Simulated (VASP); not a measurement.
```xyz
3
Lattice="3.8996 0.0000 0.0000 -1.9498 3.3772 0.0000 0.0000 0.0000 17.1706" Properties=species:S:1:pos:R:3 pbc="T T T"
Ti    -0.0342     0.0344     8.6175
Te    -0.0392     2.2621    10.2110
Te     2.0232     1.0807     6.9275
```

These are PBE GGA, VASP's PBE PAW potentials (set 64) (plane waves; VASP 6.6.1) values and carry that method's errors. Settings: 300 eV cut-off, 9×9×1 Γ-centred mesh, Fermi-Dirac smearing of 0.10 eV, potentials Ti_sv Te.

At this cut-off the stress carries a Pulay error, which pulls relaxed volumes low. The cell holds a wide vacuum, so values per volume refer to the whole cell.

Problem. The ions, which start from randomly displaced positions, are relaxed in the fixed cell only until the largest force is below 0.1 eV/Å, so part of the displacements can remain. Predict the structure at which the run stops.

Solution. 
```xyz
3
Lattice="3.8996 0.0000 0.0000 -1.9498 3.3772 0.0000 0.0000 0.0000 17.1706" Properties=species:S:1:pos:R:3 pbc="T T T"
Ti     3.8939     0.0061     8.5822
Te    -0.0130     2.2578    10.2741
Te     1.9685     1.1132     6.8997
```

Problem. How much energy does the relaxation gain?

Solution. The energy (σ→0) changes by -14.6 meV/atom, in 5 ionic steps.

```
step  E(σ→0) (eV)  max force (eV/Å)  pressure (GPa)  volume (Å³)
----  -----------  ----------------  --------------  -----------
1        -16.0791             0.539           -0.20       226.13
2        -16.1041             0.326           -0.47       226.13
3        -16.1198             0.158           -0.85       226.13
4        -16.1198             0.152           -0.87       226.13
5        -16.1228             0.097           -0.87       226.13
```

The cell is a sheet with vacuum, built from a generated structure.
